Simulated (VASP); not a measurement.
A cell of Re (hcp) near equilibrium:

```
Re
1.0
    1.38613    -2.40084     0.00000
    1.38613     2.40084     0.00000
    0.00000     0.00000     4.48563
Re
2
Cartesian
  1.38613   0.80028   1.12141
  1.38613  -0.80028   3.36422
```

All values below come from PBE GGA, VASP's PBE PAW potentials (set 64) (plane waves; VASP).

```tsv
run	ΔE (meV/atom)	σxx	σyy	σzz	largest shear component, with its sign (GPa)	largest force (eV/Å)
as it is	0.0	0.09	0.09	0.07	0.00	0.000
after one change	6.6	-0.02	0.70	0.00	-0.78	0.358
```
Stress is in GPa, positive when the cell is compressed.

Question: Name the change that produced these shifts.
A) atom 2 (Re) moved by 0.075 Å along x
B) uniaxial strain of -2.0 % along x
C) uniaxial strain of +2.0 % along x with the ions relaxed
D) atom 2 (Re) moved by 0.075 Å along z

Answer: A, atom 2 (Re) moved by 0.075 Å along x

The compound is Re in the hcp structure.
